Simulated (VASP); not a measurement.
Data:

```
CELL_PARAMETERS angstrom
      3.48227     0.00000     0.00000
     -1.74114     3.01574     0.00000
      0.00000     0.00000    11.74789
ATOMIC_POSITIONS crystal
  Mn 0.33333 0.66667 0.12500
  Mn 0.66667 0.33333 0.62500
  Mn 0.66667 0.33333 0.87500
  Mn 0.33333 0.66667 0.37500
  As 0.00000 0.00000 0.00000
  As 0.00000 0.00000 0.50000
  As 0.33333 0.66667 0.75000
  As 0.66667 0.33333 0.25000
```
Starting moments (μB, in the order of the record's atoms Mn Mn Mn Mn As As As As): 4.0 4.0 4.0 4.0 0.0 0.0 0.0 0.0.

Method: PBE GGA, VASP's PBE PAW potentials (set 64) (plane waves; VASP 6.6.1). Numerical set-up: 300 eV cut-off, 4×4×1 Γ-centred mesh, Gaussian smearing of 0.14 eV, potentials Mn_pv As.

At this cut-off the stress carries a Pulay error, which pulls relaxed volumes low. The moments were started parallel, and other spin orders were not tried in this run.

Predict the cell moment, energy per atom (σ→0), pressure, band gap (on the k-mesh) with the smallest direct gap where there is one.

The band gap (on the k-mesh) is none (metal, semimetal or under 0.01 eV). The cell moment is 11.71 μB, the energy per atom (σ→0) comes out as -6.937 eV/atom and the pressure is 5.17 GPa.

Give the moment on each site (PAW-sphere projection).

```
site  moment (μB)
----  -----------
Mn1          2.98
Mn2          2.98
Mn3          2.98
Mn4          2.98
As5         -0.07
As6         -0.07
As7         -0.12
As8         -0.12
```

Total energies compare only between runs with the same potentials, cut-off and functional.

The structure was generated: MnAs was put into an ordered model structure, which need not be its known phase. The cell was not relaxed at this level. The k-mesh is coarse (spacing up to 0.53 per Å, 2π included), so the numbers may not be converged in it.
